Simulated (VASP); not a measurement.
Calculation: LDA (Ceperley-Alder, Perdew-Zunger), VASP's LDA PAW potentials (set 64) (plane waves; VASP).

A VASP calculation is set up with these files.

**KPOINTS**
```
Automatic mesh
0
Gamma
2 2 2
0 0 0
```

INCAR:
```
PREC = Accurate
ISMEAR = 0
ISIF = 2   ! forces and stress, cell fixed
ENCUT = 520   ! plane-wave cut-off (eV)
LCHARG = F
LREAL = F   ! projection in real space or not
NSW = 1   ! most ionic steps
IBRION = 6   ! finite differences
SYSTEM = KTaO3
LPHON_DISPERSION = T
LMAXMIX = 6   ! l cut-off of mixed one-centre charges
POTIM = 0.015   ! step
NELM = 100
EDIFF = 1E-7
LWAVE = F
LASPH = T   ! aspherical one-centre terms
ALGO = Normal   ! blocked Davidson
SIGMA = 0.05   ! width (eV)
NFREE = 2
```

File POSCAR:
```
KTaO3
1
  7.9210896462   0.0000000000   0.0000000000
  0.0000000000   7.9210896462   0.0000000000
  0.0000000000   0.0000000000   7.9210896462
K Ta O
8 8 24
Direct
  0.0000000000   0.0000000000   0.0000000000
  0.0000000000   0.0000000000   0.5000000000
  0.0000000000   0.5000000000   0.0000000000
  0.0000000000   0.5000000000   0.5000000000
  0.5000000000   0.0000000000   0.0000000000
  0.5000000000   0.0000000000   0.5000000000
  0.5000000000   0.5000000000   0.0000000000
  0.5000000000   0.5000000000   0.5000000000
  0.2500000000   0.2500000000   0.2500000000
  0.2500000000   0.2500000000   0.7500000000
  0.2500000000   0.7500000000   0.2500000000
  0.2500000000   0.7500000000   0.7500000000
  0.7500000000   0.2500000000   0.2500000000
  0.7500000000   0.2500000000   0.7500000000
  0.7500000000   0.7500000000   0.2500000000
  0.7500000000   0.7500000000   0.7500000000
  0.2500000000   0.0000000000   0.2500000000
  0.2500000000   0.0000000000   0.7500000000
  0.2500000000   0.5000000000   0.2500000000
  0.2500000000   0.5000000000   0.7500000000
  0.7500000000   0.0000000000   0.2500000000
  0.7500000000   0.0000000000   0.7500000000
  0.7500000000   0.5000000000   0.2500000000
  0.7500000000   0.5000000000   0.7500000000
  0.0000000000   0.2500000000   0.2500000000
  0.0000000000   0.2500000000   0.7500000000
  0.0000000000   0.7500000000   0.2500000000
  0.0000000000   0.7500000000   0.7500000000
  0.5000000000   0.2500000000   0.2500000000
  0.5000000000   0.2500000000   0.7500000000
  0.5000000000   0.7500000000   0.2500000000
  0.5000000000   0.7500000000   0.7500000000
  0.2500000000   0.2500000000   0.0000000000
  0.2500000000   0.2500000000   0.5000000000
  0.2500000000   0.7500000000   0.0000000000
  0.2500000000   0.7500000000   0.5000000000
  0.7500000000   0.2500000000   0.0000000000
  0.7500000000   0.2500000000   0.5000000000
  0.7500000000   0.7500000000   0.0000000000
  0.7500000000   0.7500000000   0.5000000000
```

**QPOINTS**
```
k-points along high-symmetry lines
13
Line-mode
Cartesian
  0.000000   0.000000   0.000000 ! GAMMA
  0.000000   0.126245   0.000000 ! X

  0.000000   0.126245   0.000000 ! X
  0.126245   0.126245   0.000000 ! M

  0.126245   0.126245   0.000000 ! M
  0.000000   0.000000   0.000000 ! GAMMA

  0.000000   0.000000   0.000000 ! GAMMA
  0.126245   0.126245   0.126245 ! R

  0.126245   0.126245   0.126245 ! R
  0.000000   0.126245   0.000000 ! X

  0.126245   0.126245   0.126245 ! R
  0.126245   0.126245   0.000000 ! M
```

POTCAR, in this order: K_sv Ta_pv O (LDA.64 set). Program: vasp_std.

Output of the run:

**OSZICAR**
```
...
   1 F= -.36025909E+03 E0= -.36025909E+03  d E =-.461391E-19
 Found     4 degrees of freedom:
       N       E                     dE             d eps       ncg     rms          rms(c)
DAV:   1    -0.360257773754E+03    0.13165E-02   -0.58704E-01  2310   0.108E+00    0.961E-02
DAV:   2    -0.360258551404E+03   -0.77765E-03   -0.89547E-03  2456   0.133E-01    0.352E-02
DAV:   3    -0.360258595466E+03   -0.44062E-04   -0.66328E-04  3086   0.286E-02    0.253E-02
DAV:   4    -0.360258593955E+03    0.15117E-05   -0.11075E-05  2824   0.906E-03    0.152E-02
DAV:   5    -0.360258592592E+03    0.13626E-05   -0.70307E-06  2336   0.610E-03    0.480E-03
DAV:   6    -0.360258592726E+03   -0.13360E-06   -0.26079E-06  2408   0.310E-03    0.251E-03
DAV:   7    -0.360258592723E+03    0.24738E-08   -0.44691E-07  1684   0.134E-03
   2 F= -.36025859E+03 E0= -.36025859E+03  d E =-.314364E-19
       N       E                     dE             d eps       ncg     rms          rms(c)
DAV:   1    -0.360255763986E+03    0.28287E-02   -0.19094E+00  2304   0.170E+00    0.177E-01
DAV:   2    -0.360258446111E+03   -0.26821E-02   -0.30676E-02  2436   0.251E-01    0.619E-02
DAV:   3    -0.360258601296E+03   -0.15519E-03   -0.21706E-03  3090   0.524E-02    0.473E-02
DAV:   4    -0.360258595951E+03    0.53445E-05   -0.37532E-05  2834   0.178E-02    0.261E-02
DAV:   5    -0.360258592377E+03    0.35742E-05   -0.23108E-05  2442   0.117E-02    0.825E-03
DAV:   6    -0.360258592810E+03   -0.43320E-06   -0.71016E-06  2562   0.542E-03    0.453E-03
DAV:   7    -0.360258592743E+03    0.66888E-07   -0.10173E-06  2240   0.252E-03    0.233E-03
DAV:   8    -0.360258592715E+03    0.28038E-07   -0.99595E-08  1346   0.909E-04
   3 F= -.36025859E+03 E0= -.36025859E+03  d E =-.315225E-19
       N       E                     dE             d eps       ncg     rms          rms(c)
DAV:   1    -0.360249507462E+03    0.90853E-02   -0.12347E+00  2304   0.243E+00    0.185E-01
DAV:   2    -0.360256386063E+03   -0.68786E-02   -0.82949E-02  2280   0.571E-01    0.116E-01
DAV:   3    -0.360256371894E+03    0.14168E-04   -0.17162E-03  2720   0.937E-02    0.688E-02
DAV:   4    -0.360256303438E+03    0.68456E-04   -0.56389E-04  2634   0.519E-02    0.325E-02
DAV:   5    -0.360256287565E+03    0.15872E-04   -0.84817E-05  2928   0.252E-02    0.128E-02
DAV:   6    -0.360256287695E+03   -0.12996E-06   -0.15719E-05  2714   0.887E-03    0.536E-03
DAV:   7    -0.360256287468E+03    0.22727E-06   -0.15899E-06  2888   0.396E-03    0.187E-03
DAV:   8    -0.360256287399E+03    0.69369E-07   -0.28464E-07  1706   0.176E-03
   4 F= -.36025629E+03 E0= -.36025629E+03  d E =-.723174E-20
       N       E                     dE             d eps       ncg     rms          rms(c)
DAV:   1    -0.360237656086E+03    0.18631E-01   -0.21734E+00  2252   0.320E+00    0.322E-01
DAV:   2    -0.360256736760E+03   -0.19081E-01   -0.23990E-01  2218   0.857E-01    0.196E-01
DAV:   3    -0.360256548265E+03    0.18849E-03   -0.36900E-03  2568   0.140E-01    0.119E-01
DAV:   4    -0.360256335497E+03    0.21277E-03   -0.16250E-03  2568   0.886E-02    0.593E-02
DAV:   5    -0.360256287721E+03    0.47776E-04   -0.22828E-04  2928   0.396E-02    0.255E-02
DAV:   6    -0.360256288149E+03   -0.42867E-06   -0.79908E-05  2714   0.174E-02    0.108E-02
DAV:   7    -0.360256287351E+03    0.79812E-06   -0.83250E-06  2608   0.761E-03    0.359E-03
DAV:   8    -0.360256287368E+03   -0.17131E-07   -0.11994E-06  2220   0.264E-03    0.193E-03
DAV:   9    -0.360256287357E+03    0.10798E-07   -0.32476E-07  1832   0.137E-03
   5 F= -.36025629E+03 E0= -.36025629E+03  d E =-.472026E-20
       N       E                     dE             d eps       ncg     rms          rms(c)
DAV:   1    -0.360250315342E+03    0.59720E-02   -0.19533E+00  2920   0.326E+00    0.203E-01
DAV:   2    -0.360258882711E+03   -0.85674E-02   -0.93763E-02  2936   0.603E-01    0.121E-01
DAV:   3    -0.360258679442E+03    0.20327E-03   -0.13888E-03  3696   0.896E-02    0.675E-02
DAV:   4    -0.360258524170E+03    0.15527E-03   -0.43217E-04  3458   0.604E-02    0.205E-02
DAV:   5    -0.360258514908E+03    0.92629E-05   -0.95198E-05  3400   0.256E-02    0.142E-02
DAV:   6    -0.360258503799E+03    0.11109E-04   -0.28238E-05  3650   0.144E-02    0.809E-03
DAV:   7    -0.360258497255E+03    0.65435E-05   -0.10574E-05  3528   0.105E-02    0.235E-03
DAV:   8    -0.360258494989E+03    0.22668E-05   -0.45849E-06  3536   0.686E-03    0.142E-03
DAV:   9    -0.360258494350E+03    0.63808E-06   -0.20532E-06  3344   0.439E-03    0.932E-04
DAV:  10    -0.360258494181E+03    0.16953E-06   -0.65002E-07  3080   0.272E-03    0.345E-04
DAV:  11    -0.360258494183E+03   -0.20555E-08   -0.17692E-07  2016   0.113E-03
   6 F= -.36025849E+03 E0= -.36025849E+03  d E =-.100115E-19
       N       E                     dE             d eps       ncg     rms          rms(c)
DAV:   1    -0.360255205903E+03    0.32883E-02   -0.37747E+00  2992   0.358E+00    0.265E-01
DAV:   2    -0.360259120055E+03   -0.39142E-02   -0.50443E-02  3256   0.374E-01    0.160E-01
DAV:   3    -0.360258626737E+03    0.49332E-03   -0.17064E-03  3968   0.903E-02    0.802E-02
DAV:   4    -0.360258486256E+03    0.14048E-03   -0.63406E-04  3504   0.596E-02    0.198E-02
DAV:   5    -0.360258495646E+03   -0.93898E-05   -0.11545E-04  3384   0.219E-02    0.159E-02
DAV:   6    -0.360258494912E+03    0.73346E-06   -0.10631E-05  4256   0.674E-03    0.788E-03
DAV:   7    -0.360258494143E+03    0.76880E-06   -0.21335E-06  3384   0.413E-03    0.175E-03
DAV:   8    -0.360258494178E+03   -0.34383E-07   -0.67683E-07  2600   0.174E-03
   7 F= -.36025849E+03 E0= -.36025849E+03  d E =-.980600E-20
       N       E                     dE             d eps       ncg     rms          rms(c)
DAV:   1    -0.360254950799E+03    0.35433E-02   -0.25147E+00  2236   0.294E+00    0.481E-01
DAV:   2    -0.360256703908E+03   -0.17531E-02   -0.32190E-02  2394   0.383E-01    0.286E-01
DAV:   3    -0.360256344836E+03    0.35907E-03   -0.16450E-03  2696   0.111E-01    0.124E-01
DAV:   4    -0.360256280150E+03    0.64686E-04   -0.40366E-04  2522   0.551E-02    0.367E-02
DAV:   5    -0.360256266328E+03    0.13821E-04   -0.51095E-05  2656   0.222E-02    0.116E-02
DAV:   6    -0.360256261257E+03    0.50717E-05   -0.17693E-05  2650   0.122E-02    0.680E-03
DAV:   7    -0.360256258439E+03    0.28178E-05   -0.37114E-06  2712   0.679E-03    0.268E-03
DAV:   8    -0.360256256738E+03    0.17009E-05   -0.21539E-06  2424   0.518E-03    0.144E-03
DAV:   9    -0.360256256033E+03    0.70544E-06   -0.96319E-07  2768   0.338E-03    0.102E-03
DAV:  10    -0.360256255614E+03    0.41849E-06   -0.36028E-07  2016   0.260E-03    0.482E-04
DAV:  11    -0.360256255332E+03    0.28226E-06   -0.41111E-07  2072   0.283E-03    0.352E-04
DAV:  12    -0.360256255321E+03    0.10914E-07   -0.24014E-07  1584   0.145E-03
   8 F= -.36025626E+03 E0= -.36025626E+03  d E =-.372251E-19
       N       E                     dE             d eps       ncg     rms          rms(c)
DAV:   1    -0.360255516245E+03    0.73909E-03   -0.44466E+00  2272   0.350E+00    0.906E-01
DAV:   2    -0.360257224788E+03   -0.17085E-02   -0.67060E-02  2338   0.512E-01    0.563E-01
DAV:   3    -0.360256299582E+03    0.92521E-03   -0.49306E-03  2592   0.199E-01    0.241E-01
DAV:   4    -0.360256267835E+03    0.31747E-04   -0.11407E-03  2618   0.919E-02    0.695E-02
DAV:   5    -0.360256258922E+03    0.89130E-05   -0.91566E-05  2568   0.308E-02    0.218E-02
DAV:   6    -0.360256256528E+03    0.23942E-05   -0.29431E-05  2584   0.155E-02    0.116E-02
DAV:   7    -0.360256255315E+03    0.12124E-05   -0.70865E-06  2448   0.808E-03    0.435E-03
DAV:   8    -0.360256255358E+03   -0.42426E-07   -0.17180E-06  2192   0.330E-03    0.173E-03
DAV:   9    -0.360256255342E+03    0.15607E-07   -0.14838E-07  1504   0.117E-03
   9 F= -.36025626E+03 E0= -.36025626E+03  d E =-.256233E-19
```

**OUTCAR**
```
------------------------ aborting loop because EDIFF is reached ----------------------------------------
  FORCE on cell =-STRESS in cart. coord.  units (eV):
  Direction    XX          YY          ZZ          XY          YZ          ZX
  --------------------------------------------------------------------------------------
  Total       -0.1517055     -0.1202325     -0.1517055      0.0000000     -0.0000000     -0.0000000
  in kB       -0.4890544     -0.3875946     -0.4890544      0.0000000     -0.0000000     -0.0000000
  external PRESSURE =      -0.4552344 kB  Pullay stress =       0.0000000 kB
  volume of cell :      497.00
      direct lattice vectors                 reciprocal lattice vectors
     7.921089646  0.000000000  0.000000000     0.126245257  0.000000000  0.000000000
     0.000000000  7.921089646  0.000000000     0.000000000  0.126245257  0.000000000
     0.000000000  0.000000000  7.921089646     0.000000000  0.000000000  0.126245257
 POSITION                                       TOTAL-FORCE (eV/Angst)
 -----------------------------------------------------------------------------------
      0.00000      0.00000      0.00000        -0.000085     -0.008082     -0.000085
      0.00000      0.00000      3.96054        -0.000085     -0.008082      0.000085
      0.00000      3.96054      0.00000         0.000026      0.005373      0.000026
      0.00000      3.96054      3.96054         0.000026      0.005373     -0.000026
      3.96054      0.00000      0.00000         0.000085     -0.008082     -0.000085
      3.96054      0.00000      3.96054         0.000085     -0.008082      0.000085
      3.96054      3.96054      0.00000        -0.000026      0.005373      0.000026
      3.96054      3.96054      3.96054        -0.000026      0.005373     -0.000026
      1.98027      1.98027      1.98027        -0.000000     -0.007575     -0.000000
      1.98027      1.98027      5.94082        -0.000000      0.002549     -0.000000
      1.98027      5.94082      1.98027        -0.000000     -0.025752     -0.000000
      1.98027      5.94082      5.94082        -0.000000      0.002426     -0.000000
      5.94082      1.98027      1.98027        -0.000000      0.002549     -0.000000
      5.94082      1.98027      5.94082        -0.000000      0.000096     -0.000000
      5.94082      5.94082      1.98027        -0.000000      0.002426     -0.000000
      5.94082      5.94082      5.94082        -0.000000     -0.000090     -0.000000
      1.98027     -0.01500      1.98027        -0.000000      0.378260     -0.000000
      1.98027      0.00000      5.94082        -0.000000      0.023537     -0.000000
      1.98027      3.96054      1.98027        -0.000000     -0.167768     -0.000000
      1.98027      3.96054      5.94082        -0.000000     -0.028432     -0.000000
      5.94082      0.00000      1.98027        -0.000000      0.023537     -0.000000
      5.94082      0.00000      5.94082        -0.000000      0.006612     -0.000000
      5.94082      3.96054      1.98027        -0.000000     -0.028432     -0.000000
      5.94082      3.96054      5.94082        -0.000000     -0.006528     -0.000000
      0.00000      1.98027      1.98027         0.046304     -0.021027     -0.000000
      0.00000      1.98027      5.94082         0.004597      0.000076     -0.000000
      0.00000      5.94082      1.98027        -0.047109     -0.020835     -0.000000
      0.00000      5.94082      5.94082        -0.004672      0.000140     -0.000000
      3.96054      1.98027      1.98027        -0.046304     -0.021027     -0.000000
      3.96054      1.98027      5.94082        -0.004597      0.000076     -0.000000
      3.96054      5.94082      1.98027         0.047109     -0.020835     -0.000000
      3.96054      5.94082      5.94082         0.004672      0.000140     -0.000000
      1.98027      1.98027      0.00000        -0.000000     -0.021027      0.046304
      1.98027      1.98027      3.96054        -0.000000     -0.021027     -0.046304
      1.98027      5.94082      0.00000        -0.000000     -0.020835     -0.047109
      1.98027      5.94082      3.96054        -0.000000     -0.020835      0.047109
      5.94082      1.98027      0.00000        -0.000000      0.000076      0.004597
      5.94082      1.98027      3.96054        -0.000000      0.000076     -0.004597
      5.94082      5.94082      0.00000        -0.000000      0.000140     -0.004672
      5.94082      5.94082      3.96054        -0.000000      0.000140      0.004672
 -----------------------------------------------------------------------------------
    total drift:                                0.000005     -0.000223     -0.000001
  FREE ENERGIE OF THE ION-ELECTRON SYSTEM (eV)
  ---------------------------------------------------
  free  energy   TOTEN  =      -360.2562553421 eV

  energy  without entropy=     -360.2562553421  energy(sigma->0) =     -360.25625534
```
(Selected blocks of OUTCAR.)

The cell is a supercell, built from KTaO3 (cubic perovskite).
